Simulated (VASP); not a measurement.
VASP runs on AgPPt5 (space group P4/mmm) share one base input (PBEsol GGA, plane waves, VASP's PBE PAW potentials (set 64)) and change the settings named in each case.

**KPOINTS**
```
kpoints
0
Gamma
 6 6 3
0 0 0
```

File POSCAR:
```
AgPPt5
1
    3.9630100000     0.0000000000     0.0000000000
    0.0000000000     3.9630100000     0.0000000000
    0.0000000000     0.0000000000     7.1180100000
Ag P Pt
1 1 5
Direct
  0.5000000000   0.5000000000   0.0000000000
  0.0000000000   0.0000000000   0.5000000000
  0.0000000000   0.0000000000   0.0000000000
  0.5000000000   0.0000000000   0.7029900000
  0.5000000000   0.0000000000   0.2970100000
  0.0000000000   0.5000000000   0.7029900000
  0.0000000000   0.5000000000   0.2970100000
```

### INCAR
```
ALGO = Normal
EDIFF = 1E-6
ENCUT = 300
GGA = PS
ISIF = 2
ISMEAR = 0
LASPH = .TRUE.
LCHARG = .FALSE.
LMAXMIX = 6
LREAL = .FALSE.
LWAVE = .FALSE.
NELM = 100
PREC = Accurate
SIGMA = 0.2
SYSTEM = AgPPt5
```

POTCAR, in this order: Ag P Pt (PBE.64 set). Program: vasp_std.

| change | E (eV/atom) | P (GPa) | largest force (eV/Å) | −TS (eV) |
|---|---|---|---|---|
| base run | -6.4544 | -10.50 | 0.007 | -0.1057 |
| GGA removed, POTCAR Ag P Pt (LDA.64 set) | -6.9290 | -14.29 | 0.035 | -0.1054 |
| GGA_COMPAT = .FALSE., LNONCOLLINEAR = .TRUE., LSORBIT = .TRUE., MAGMOM = 0.0 0.0 0.0 0.0 0.0 0.0 0.0 0.0 0.0 0.0 0.0 0.0 0.0 0.0 0.0 0.0 0.0 0.0 0.0 0.0 0.0, program vasp_ncl | -6.7133 | -10.33 | 0.042 | -0.1049 |
| KPOINTS 1×1×1 Γ-centred mesh | -5.1175 | 10.57 | 0.245 | -0.5031 |
 Energies of different potentials or functionals have different zeros.

The structure comes from a computed database's AgPPt5 entry (P4/mmm); how it stands against other phases isn't given here. The cell was not relaxed at this level.
